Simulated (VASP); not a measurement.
A cell of Li₂S (antifluorite) near equilibrium:

```
Li2S
1.0
    0.00000     2.82722     2.82722
    2.82722     0.00000     2.82722
    2.82722     2.82722     0.00000
Li S
2 1
Direct
  0.25000   0.25000   0.25000
  0.75000   0.75000   0.75000
  0.00000   0.00000   0.00000
```

Computed with PBEsol GGA, VASP's PBE PAW potentials (set 64) (plane waves; VASP).

| run | ΔE (meV/atom) | σxx | σyy | σzz | largest shear component, with its sign (GPa) | largest force (eV/Å) | gap (eV) |
|---|---|---|---|---|---|---|---|
| as it is | 0.0 | -0.02 | -0.02 | -0.02 | 0.00 | 0.000 | 3.20 |
| after one change | 6.0 | -2.26 | -2.26 | -2.26 | 0.00 | 0.000 | 3.24 |
Stress is in GPa, positive when the cell is compressed; gaps are those on the k-mesh, and 0.00 means metallic.

Question: Name the change that produced these shifts.
(A) isotropic strain of +2.0 %
(B) biaxial strain of +4.0 % in the xy plane
(C) isotropic strain of -0.5 %
(D) biaxial strain of -0.5 % in the xz plane

Answer: A, isotropic strain of +2.0 %

The compound is Li2S in the antifluorite structure.
